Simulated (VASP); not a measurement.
Method: HSE06 screened hybrid, VASP's PBE PAW potentials (set 64) (plane waves; VASP).

Input for VASP

**POSCAR**
```
MoSe2
1
    3.3260400000     0.0000000000     0.0000000000
   -1.6630200000     2.8804350000     0.0000000000
    0.0000000000     0.0000000000    13.8968600000
Mo Se
2 4
Direct
 -0.0004420000  -0.0080580000   0.2469910000
  0.0001680000  -0.0031860000   0.7478210000
  0.3329310000   0.6815920000   0.3670330000
  0.6769320000   0.3468510000   0.6369950000
  0.6627490000   0.3288520000   0.8713820000
  0.3276620000   0.6539490000   0.1297790000
```

**KPOINTS**
```
Automatic mesh
0
Gamma
5 5 1
0 0 0
```

INCAR:
```
SYSTEM = MoSe2
PREC = Accurate; ENCUT = 300; LREAL = .FALSE.
LASPH = .TRUE.; ISYM = 3
EDIFF = 1E-6; NELM = 100; ALGO = Normal
LMAXMIX = 4
ISMEAR = 0; SIGMA = 0.01
GGA = PE; LHFCALC = .TRUE.; AEXX = 0.25
HFSCREEN = 0.2; PRECFOCK = Fast
ISIF = 2
LWAVE = .FALSE.; LCHARG = .FALSE.
```

POTCAR, in this order: Mo_sv Se (PBE.64 set). Program: vasp_std.

At this cut-off the stress carries a Pulay error, which pulls relaxed volumes low.

Problem. Predict the energy per atom (σ→0), pressure.

Solution. 
```
Item                                    Value
---------------------  ----------------------
energy per atom (σ→0)  -771.8 kJ/mol of atoms
pressure                            -1.64 GPa
```

File OSZICAR:
```
...
DAV:  15    -0.479959348856E+02   -0.20812E-04   -0.41673E-05   897   0.391E-02    0.339E-02
DAV:  16    -0.479959480267E+02   -0.13141E-04   -0.21612E-05   897   0.251E-02    0.209E-02
DAV:  17    -0.479959572640E+02   -0.92373E-05   -0.49581E-06   793   0.112E-02    0.134E-02
DAV:  18    -0.479959621905E+02   -0.49265E-05   -0.20520E-06   745   0.765E-03    0.910E-03
DAV:  19    -0.479959648132E+02   -0.26227E-05   -0.85595E-07   593   0.533E-03    0.614E-03
DAV:  20    -0.479959661940E+02   -0.13808E-05   -0.50381E-07   585   0.378E-03    0.423E-03
DAV:  21    -0.479959669292E+02   -0.73527E-06   -0.21392E-07   585   0.231E-03
   1 F= -.47995967E+02 E0= -.47995967E+02  d E =-.261652E-17
```

The structure comes from a computed database's MoSe2 entry; how it stands against other phases isn't given here. The cell was not relaxed at this level, atoms are displaced from their ideal sites. The k-mesh is coarse (spacing up to 0.45 per Å, 2π included), so the numbers may not be converged in it.
